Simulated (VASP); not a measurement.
Here is the system:

```xyz
1
Lattice="0.0000 2.7115 2.6979 2.6979 0.0000 2.6979 2.6979 2.7115 0.0000" Properties=species:S:1:pos:R:3 pbc="T T T"
Yb     0.0000     0.0000     0.0000
```

Level of theory: PBE GGA, VASP's PBE PAW potentials (set 64) (plane waves; VASP 6.6.1). Numerical set-up: 480 eV cut-off, 8×8×8 Γ-centred mesh, Gaussian smearing of 0.050 eV, potentials Yb_2.

The 4f electrons are frozen in the core of the lanthanide potential, so 4f levels, which can set the real gap, and their magnetism are missing.

Estimate the energy per atom (σ→0), band gap (on the k-mesh) with the smallest direct gap where there is one.

- band gap (on the k-mesh) = none (metal, semimetal or under 0.01 eV)
- energy per atom (σ→0) = -1.474 eV/atom

Total energies compare only between runs with the same potentials, cut-off and functional.

The compound is Yb in the fcc structure. This cell was strained or had an atom moved on purpose.
